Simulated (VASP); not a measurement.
Here is the system:

```
GeS
1.0
   10.52417     0.00000     0.00000
    0.00000     3.51738     0.00000
    0.00000     0.00000     4.41548
Ge S
4 4
Cartesian
  9.17971   0.87935   1.62000
  1.34446   2.63804   2.79548
  6.60655   2.63804   3.82774
  3.91762   0.87935   0.58774
  6.89154   0.87935   2.27304
  3.63263   2.63804   2.14244
  8.89471   2.63804   0.06530
  1.62946   0.87935   4.35018
```

Method: PBE GGA, VASP's PBE PAW potentials (set 64) (plane waves; VASP 6.6.1). Numerical set-up: 300 eV cut-off, 2×4×3 Γ-centred mesh, Fermi-Dirac smearing of 0.010 eV, potentials Ge_d S.

At this cut-off the stress carries a Pulay error, which pulls relaxed volumes low.

Question: Give the stress tensor in GPa (positive for a compressed cell).

Answer: 
```
5.51  0.00  0.00
0.00  7.26  0.00
0.00  0.00  5.11
```
The pressure is its mean diagonal, 5.96 GPa.

The structure comes from a computed database's GeS entry, a phase known from measurement. The cell was not relaxed at this level. The k-mesh is coarse (spacing up to 0.47 per Å, 2π included), so the numbers may not be converged in it.
